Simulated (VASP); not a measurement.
These are exact exchange on PBE orbitals, VASP's PBE PAW potentials (set 64) (plane waves; VASP) values and carry that method's errors.

VASP input:

POSCAR:
```
NaCl
1
    0.0000000000     2.7818870000     2.7818870000
    2.7818870000     0.0000000000     2.7818870000
    2.7818870000     2.7818870000     0.0000000000
Na Cl
1 1
Direct
  0.0000000000   0.0000000000   0.0000000000
  0.5000000000   0.5000000000   0.5000000000
```

**INCAR**
```
LWAVE = .FALSE.
SYSTEM = NaCl
AEXX = 1.0
EDIFF = 1E-8
LREAL = .FALSE.
NELM = 1
PRECFOCK = Normal
AGGAC = 0.0
LCHARG = .FALSE.
LHFCALC = .TRUE.
LASPH = .TRUE.   ! aspherical one-centre terms
ISMEAR = 0   ! Gaussian
SIGMA = 0.01   ! width (eV)
ALDAC = 0.0
PREC = Normal
ENCUT = 500
GGA = PE   ! PBE
ALGO = Eigenval
ISYM = 3
```

KPOINTS:
```
Automatic mesh
0
Gamma
4 4 4
0 0 0
```

POTCAR, in this order: Na_sv_GW Cl_GW (PBE.64 set). Program: vasp_std. Read from the step before: WAVECAR.

The resulting files:

**OUTCAR**
```
 ion  position               nearest neighbor table
   1  0.000  0.000  0.000-
   2  0.500  0.500  0.500-
  LATTYP: Found a face centered cubic cell.
 ALAT       =     5.5637740000
 Subroutine PRICEL returns:
 Original cell was already a primitive cell.
 Subroutine GETGRP returns: Found 48 space group operations
The static configuration has the point symmetry O_h .
The dynamic configuration has the point symmetry O_h .
 Subroutine INISYM returns: Found 48 space group operations
 Subroutine IBZKPT returns following result:
 Found      8 irreducible k-points:

 Following reciprocal coordinates:
            Coordinates               Weight
  0.000000  0.000000  0.000000      1.000000
  0.250000  0.000000  0.000000      8.000000
  0.500000  0.000000  0.000000      4.000000
  0.250000  0.250000  0.000000      6.000000
  0.500000  0.250000  0.000000     24.000000
 -0.250000  0.250000  0.000000     12.000000
  0.500000  0.500000  0.000000      3.000000
 -0.250000  0.500000  0.250000      6.000000
 Subroutine IBZKPT_HF returns following result:
...
```

File OSZICAR:
```
       N       E                     dE             d eps       ncg     rms          rms(c)
EIG:   1    -0.142490632014E+02   -0.14249E+02    0.00000E+00     0   0.000E+00
   1 F= -.14249063E+02 E0= -.14249063E+02  d E =-.369717E-54
```

File OUTCAR:
```
------------------------ aborting loop because EDIFF is reached ----------------------------------------
  volume of cell :       43.06
      direct lattice vectors                 reciprocal lattice vectors
     0.000000000  2.781887000  2.781887000    -0.179734116  0.179734116  0.179734116
     2.781887000  0.000000000  2.781887000     0.179734116 -0.179734116  0.179734116
     2.781887000  2.781887000  0.000000000     0.179734116  0.179734116 -0.179734116
  FREE ENERGIE OF THE ION-ELECTRON SYSTEM (eV)
  ---------------------------------------------------
  free  energy   TOTEN  =       -14.2490632014 eV

  energy  without entropy=      -14.2490632014  energy(sigma->0) =      -14.24906320

  exchange ACFDT corr.  =         0.00000000  see jH, gK, PRB 81, 115126
```
(Selected blocks of OUTCAR.)

The total energy here is the Hartree–Fock energy evaluated once on PBE orbitals; it contains no correlation energy.

The compound is NaCl in the rock salt structure. This cell is one point of a volume scan, at 0.96 of the reference volume. The k-mesh is coarse (spacing up to 0.49 per Å, 2π included), so the numbers may not be converged in it.
